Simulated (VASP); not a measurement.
Method: PBE GGA, VASP's PBE PAW potentials (set 64) (plane waves; VASP).

Input for VASP

### INCAR
```
SYSTEM = B32N31
PREC = Normal
ENCUT = 400
EDIFF = 1E-6
NELM = 100
ALGO = Fast
LREAL = Auto
LASPH = .TRUE.
ISMEAR = 0
SIGMA = 0.05
GGA = PE
LWAVE = .TRUE.
LCHARG = .FALSE.
NELMIN = 4
ISYM = 0
NELECT = 249.0
ISPIN = 2
NUPDOWN = 1
MAGMOM = 63*0.0159
LORBIT = 11
LHYPERFINE = .TRUE.
```

POSCAR:
```
B32N31
1
    7.2488848260     0.0000000000     0.0000000000
    0.0000000000     7.2488848260     0.0000000000
    0.0000000000     0.0000000000     7.2488848260
B N
32 31
Direct
  0.4981869200   0.9976926580   0.9974800173
  0.7492921229   0.2506901698   0.9988194188
  0.7493093795   0.9990625864   0.2504002467
  0.0001925806   0.9997651586   0.9994773087
  0.2481034968   0.2475907839   0.9975339204
  0.5011381826   0.4988275832   0.9989809330
  0.7524309572   0.7518684689   0.9974194636
  0.2481165572   0.9976923968   0.2474852852
  0.4804750320   0.2298020872   0.2298810712
  0.7700933181   0.5196310033   0.2296912974
  0.5010236723   0.9989851309   0.4987578472
  0.7695843036   0.2302206410   0.5191402017
  0.7523672847   0.9978400109   0.7514627963
  0.0023686982   0.5017264141   0.9974483132
  0.2502727598   0.7496462224   0.9995190506
  0.0007582400   0.2506643929   0.2504034922
  0.2496068201   0.4987265095   0.2505183829
  0.5011223043   0.7504505800   0.2504526928
  0.0021889199   0.9978721162   0.5014706721
  0.2496129765   0.2506243429   0.4986618691
  0.4807889371   0.5194795131   0.5192926602
  0.7494814677   0.7505469855   0.4986433518
  0.2501941868   0.9996906341   0.7495212067
  0.5011041224   0.2506143814   0.7503196889
  0.7494229653   0.4989215367   0.7502859618
  0.0023106616   0.7517974456   0.2474431078
  0.0009385868   0.4988568454   0.4986314280
  0.2482026111   0.7516942319   0.5016354043
  0.0021759536   0.2477178753   0.7514171907
  0.2483018839   0.5016748276   0.7515059922
  0.4982835576   0.7517559359   0.7515983153
  0.0003332366   0.7497369821   0.7494229630
  0.6251304820   0.1262515665   0.1259946124
  0.8737185425   0.3749227256   0.1259828062
  0.8734638748   0.1264083145   0.3745623727
  0.1244242094   0.1248613864   0.1246923516
  0.3767925177   0.3745283045   0.1262113171
  0.6253029699   0.6232500687   0.1260655773
  0.8751021123   0.8754437303   0.1246664540
  0.3767325418   0.1261097562   0.3745486850
  0.8737796909   0.6233080366   0.3743948252
  0.6251808687   0.1262738404   0.6230411668
  0.8735483044   0.3747012062   0.6229115267
  0.8750784387   0.1249836356   0.8751201010
  0.1259693387   0.6244790241   0.1247100514
  0.3754023000   0.8740637332   0.1247020123
  0.1252062062   0.3746582225   0.3745753384
  0.3769124044   0.6231588599   0.3746569478
  0.6252321523   0.8747845214   0.3746011949
  0.1258865449   0.1249384066   0.6243133915
  0.3769271458   0.3747754793   0.6230129953
  0.6254033891   0.6233403605   0.6230449578
  0.8751937134   0.8741729245   0.6243052790
  0.3753397462   0.1248359879   0.8738840424
  0.6252415966   0.3748075040   0.8746192748
  0.8752528477   0.6245967109   0.8738454193
  0.1252353297   0.8747584337   0.3745447342
  0.1246206895   0.6244874593   0.6243445966
  0.3753333942   0.8753094355   0.6244680682
  0.1252762113   0.3746601571   0.8744236395
  0.3754426946   0.6244876533   0.8752422162
  0.6253419602   0.8747899905   0.8744929526
  0.1252420853   0.8747021130   0.8745345406
```

File KPOINTS:
```
Automatic mesh
0
gamma
 1 1 1
0 0 0
```

POTCAR, in this order: B N (PBE.64 set). Program: vasp_gam. Read from the step before: WAVECAR.

Output of the run:

### OUTCAR
```
 ion  position               nearest neighbor table
   1  0.498  0.998  0.997-  62 1.56  54 1.56  46 1.56  33 1.61
   2  0.749  0.251  0.999-  55 1.56  44 1.57  33 1.57  34 1.57
   3  0.749  0.999  0.250-  49 1.56  39 1.57  35 1.57  33 1.57
   4  0.000  1.000  0.999-  36 1.57  39 1.57  44 1.57  63 1.57
   5  0.248  0.248  0.998-  60 1.56  36 1.56  54 1.56  37 1.61
   6  0.501  0.499  0.999-  55 1.56  61 1.57  38 1.57  37 1.57
   7  0.752  0.752  0.997-  62 1.56  39 1.56  56 1.56  38 1.61
   8  0.248  0.998  0.247-  57 1.56  36 1.56  46 1.56  40 1.61
   9  0.480  0.230  0.230-  33 1.49  37 1.49  40 1.49
  10  0.770  0.520  0.230-  34 1.49  41 1.49  38 1.49
  11  0.501  0.999  0.499-  49 1.56  59 1.57  40 1.57  42 1.57
  12  0.770  0.230  0.519-  43 1.49  42 1.49  35 1.49
  13  0.752  0.998  0.751-  62 1.56  44 1.56  53 1.56  42 1.61
  14  0.002  0.502  0.997-  60 1.56  56 1.56  45 1.56  34 1.61
  15  0.250  0.750  1.000-  61 1.57  45 1.57  46 1.57  63 1.57
  16  0.001  0.251  0.250-  47 1.56  36 1.57  35 1.57  34 1.57
  17  0.250  0.499  0.251-  47 1.56  45 1.57  37 1.57  48 1.57
  18  0.501  0.750  0.250-  49 1.56  46 1.57  48 1.57  38 1.57
  19  0.002  0.998  0.501-  57 1.56  53 1.56  50 1.56  35 1.61
  20  0.250  0.251  0.499-  47 1.56  50 1.57  40 1.57  51 1.57
  21  0.481  0.519  0.519-  48 1.49  52 1.49  51 1.49
  22  0.749  0.751  0.499-  49 1.56  53 1.57  52 1.57  41 1.57
  23  0.250  1.000  0.750-  59 1.57  54 1.57  50 1.57  63 1.57
  24  0.501  0.251  0.750-  55 1.56  54 1.57  51 1.57  42 1.57
...
```

File OSZICAR:
```
       N       E                     dE             d eps       ncg     rms          rms(c)
DAV:   1    -0.559585172059E+03   -0.55959E+03   -0.44190E-06   616   0.587E-03    0.124E-03
RMM:   2    -0.559585172073E+03   -0.13089E-07   -0.54332E-07   396   0.217E-03    0.698E-04
RMM:   3    -0.559585172069E+03    0.39036E-08   -0.58666E-08   360   0.764E-04    0.393E-04
RMM:   4    -0.559585172070E+03   -0.11933E-08   -0.38424E-08   285   0.509E-04
   1 F= -.55958517E+03 E0= -.55958517E+03  d E =-.486999E-15  mag=     1.0000
```

OUTCAR:
```
------------------------ aborting loop because EDIFF is reached ----------------------------------------
  FORCE on cell =-STRESS in cart. coord.  units (eV):
  Direction    XX          YY          ZZ          XY          YZ          ZX
  --------------------------------------------------------------------------------------
  Total      -31.4462296    -31.3979212    -31.4059600      0.0514045      0.0236501     -0.0353513
  in kB     -132.2712824   -132.0680846   -132.1018978      0.2162211      0.0994785     -0.1486971
  external PRESSURE =    -132.1470883 kB  Pullay stress =       0.0000000 kB
  volume of cell :      380.90
      direct lattice vectors                 reciprocal lattice vectors
     7.248884826  0.000000000  0.000000000     0.137952254  0.000000000  0.000000000
     0.000000000  7.248884826  0.000000000     0.000000000  0.137952254  0.000000000
     0.000000000  0.000000000  7.248884826     0.000000000  0.000000000  0.137952254
 POSITION                                       TOTAL-FORCE (eV/Angst)
 -----------------------------------------------------------------------------------
      3.61130      7.23216      7.23062        -0.005403     -0.000938      0.000763
      5.43153      1.81722      7.24033         0.008476     -0.001252      0.006285
      5.43166      7.24209      1.81512        -0.002842      0.006825      0.001209
      0.00140      7.24718      7.24510         0.014053     -0.014615     -0.012385
      1.79847      1.79476      7.23101         0.013799     -0.000765     -0.003401
      3.63269      3.61594      7.24150        -0.004265      0.000201     -0.004761
      5.45429      5.45021      7.23018        -0.007228     -0.015070      0.008358
      1.79857      7.23216      1.79399         0.011166     -0.004536     -0.007727
      3.48291      1.66581      1.66638         0.004740      0.016305     -0.004221
      5.58232      3.76675      1.66501        -0.016892     -0.004971      0.007784
      3.63186      7.24153      3.61544         0.010330     -0.001057     -0.002864
      5.57863      1.66884      3.76319         0.013200     -0.006445     -0.007381
      5.45382      7.23323      5.44727        -0.003411     -0.011387      0.006773
      0.01717      3.63696      7.23039        -0.001967      0.015814      0.001064
      1.81420      5.43410      7.24540        -0.007990      0.013815     -0.007090
      0.00550      1.81704      1.81515         0.011895      0.000009      0.000866
      1.80937      3.61521      1.81598        -0.000989      0.011849     -0.005793
      3.63258      5.43993      1.81550         0.004779     -0.001996      0.001524
      0.01587      7.23346      3.63510         0.009531     -0.008991      0.015706
      1.80942      1.81675      3.61474        -0.007930     -0.007705      0.003129
      3.48518      3.76565      3.76429        -0.008430     -0.010598     -0.005710
      5.43290      5.44063      3.61461        -0.007119     -0.007203     -0.001737
      1.81363      7.24664      5.43319        -0.009587     -0.007123      0.010491
      3.63245      1.81667      5.43898        -0.001431     -0.002473     -0.002522
      5.43248      3.61662      5.43874         0.000002     -0.000803     -0.005496
      0.01675      5.44969      1.79369         0.002919     -0.007057     -0.005854
      0.00680      3.61616      3.61452        -0.009222     -0.006138     -0.000234
      1.79919      5.44894      3.63630         0.008171      0.004936     -0.000417
      0.01577      1.79568      5.44694         0.009853     -0.008341      0.006254
      1.79991      3.63658      5.44758         0.001626      0.015728      0.007805
      3.61200      5.44939      5.44825        -0.012618     -0.002759      0.003310
      0.00242      5.43476      5.43248         0.008917      0.010413      0.020690
      4.53150      0.91518      0.91332         0.007460     -0.005610      0.008491
      6.33349      2.71777      0.91323         0.000947     -0.017937      0.003337
      6.33164      0.91632      2.71516         0.019822     -0.008936     -0.003690
      0.90194      0.90511      0.90388         0.010519      0.001881     -0.002261
      2.73133      2.71491      0.91489        -0.006584      0.008543     -0.013590
      4.53275      4.51787      0.91383         0.010329      0.004782     -0.000639
      6.34351      6.34599      0.90369         0.004605      0.001069     -0.005293
      2.73089      0.91416      2.71506        -0.003871      0.015968     -0.011602
      6.33393      4.51829      2.71394         0.001690     -0.005355      0.007629
      4.53186      0.91534      4.51635         0.008089      0.000139      0.002144
      6.33225      2.71617      4.51541         0.016348      0.007230      0.010676
      6.34334      0.90599      6.34364         0.001169     -0.011006      0.006781
      0.91314      4.52678      0.90401         0.005369      0.016069     -0.006466
      2.72125      6.33599      0.90395        -0.011390     -0.004002     -0.009938
      0.90761      2.71585      2.71525         0.004515      0.010709     -0.003937
      2.73219      4.51721      2.71585        -0.016065      0.000653     -0.001410
      4.53224      6.34121      2.71544        -0.000034     -0.005097     -0.008289
      0.91254      0.90566      4.52558        -0.000006     -0.008582      0.008628
      2.73230      2.71670      4.51615        -0.010258      0.010354     -0.004754
      4.53348      4.51852      4.51638        -0.025939     -0.012953      0.001602
      6.34418      6.33678      4.52552        -0.002658     -0.002345      0.008998
      2.72079      0.90492      6.33468        -0.003729      0.000036      0.000204
      4.53230      2.71694      6.34001        -0.002944     -0.007159     -0.010305
      6.34461      4.52763      6.33440        -0.010051      0.009164     -0.004539
      0.90782      6.34102      2.71503        -0.004703     -0.002474     -0.005661
      0.90336      4.52684      4.52580        -0.003649      0.012717      0.006387
      2.72075      6.34502      4.52670         0.003187      0.006817     -0.001273
      0.90811      2.71587      6.33860        -0.005416      0.006331      0.012259
      2.72154      4.52684      6.34453        -0.004330      0.013927     -0.004809
      4.53303      6.34125      6.33910        -0.007639     -0.001974      0.001134
      0.90787      6.34061      6.33940        -0.000916      0.003369     -0.004230
 -----------------------------------------------------------------------------------
    total drift:                               -0.009286      0.003096      0.046284
  FREE ENERGIE OF THE ION-ELECTRON SYSTEM (eV)
  ---------------------------------------------------
  free  energy   TOTEN  =      -559.5851720699 eV

  energy  without entropy=     -559.5851720699  energy(sigma->0) =     -559.58517207

 total charge

# of ion       s       p       d       tot
------------------------------------------
    1        0.668   1.329   0.000   1.997
    2        0.668   1.339   0.000   2.006
    3        0.668   1.339   0.000   2.006
    4        0.668   1.345   0.000   2.013
    5        0.668   1.329   0.000   1.997
    6        0.668   1.339   0.000   2.006
    7        0.668   1.329   0.000   1.997
    8        0.668   1.329   0.000   1.997
    9        0.717   1.317   0.000   2.034
   10        0.717   1.317   0.000   2.034
   11        0.668   1.339   0.000   2.007
   12        0.717   1.317   0.000   2.033
   13        0.668   1.329   0.000   1.997
   14        0.668   1.330   0.000   1.997
   15        0.668   1.344   0.000   2.012
   16        0.667   1.338   0.000   2.006
   17        0.667   1.338   0.000   2.006
   18        0.668   1.339   0.000   2.006
   19        0.668   1.329   0.000   1.997
   20        0.668   1.339   0.000   2.006
   21        0.717   1.316   0.000   2.033
...
```
(Selected blocks of OUTCAR.)

**OUTCAR**
```
 val. band max:        7.5090259928   @ k =   0.0000   0.0000   0.0000

 cond. band min:       8.3493015679   @ k =   0.0000   0.0000   0.0000


 Fermi energy:         7.8293801322

 spin component 1

 k-point     1 :       0.0000    0.0000    0.0000
  band No.  band energies     occupation
      1     -12.9523      1.00000
      2     -11.1394      1.00000
      3     -11.1387      1.00000
      4     -11.1366      1.00000
      5     -11.0663      1.00000
      6     -11.0660      1.00000
      7     -10.6992      1.00000
      8      -9.5367      1.00000
      9      -9.5351      1.00000
     10      -9.5338      1.00000
     11      -9.4427      1.00000
     12      -9.4397      1.00000
     13      -9.4392      1.00000
     14      -9.3932      1.00000
     15      -9.3920      1.00000
     16      -9.3909      1.00000
     17      -9.3839      1.00000
     18      -9.3834      1.00000
     19      -8.8989      1.00000
     20      -8.8564      1.00000
     21      -8.8550      1.00000
     22      -8.8548      1.00000
     23      -8.1602      1.00000
     24      -7.6118      1.00000
     25      -7.6111      1.00000
     26      -7.2572      1.00000
     27      -7.2548      1.00000
     28      -7.2545      1.00000
     29      -7.2414      1.00000
     30      -7.1890      1.00000
     31      -7.1889      1.00000
     32      -3.7581      1.00000
     33      -3.3163      1.00000
     34      -3.3160      1.00000
     35      -3.3156      1.00000
     36      -1.7011      1.00000
     37      -1.7006      1.00000
     38      -1.7002      1.00000
     39      -1.2968      1.00000
     40      -0.7791      1.00000
     41      -0.7782      1.00000
     42      -0.7768      1.00000
     43      -0.5190      1.00000
     44      -0.5182      1.00000
     45      -0.5174      1.00000
     46      -0.3772      1.00000
     47      -0.3767      1.00000
     48      -0.3340      1.00000
     49      -0.3337      1.00000
...
```

At this cut-off the stress carries a Pulay error, which pulls relaxed volumes low. The cell is charged, with a uniform compensating background.  The supercell is sampled at Γ alone, which is coarse: total energies, pressure and levels can be off, energies of defects by several tenths of an eV.

The cell is a supercell with a defect, built from BN (zinc blende): vac_N, charge +2.
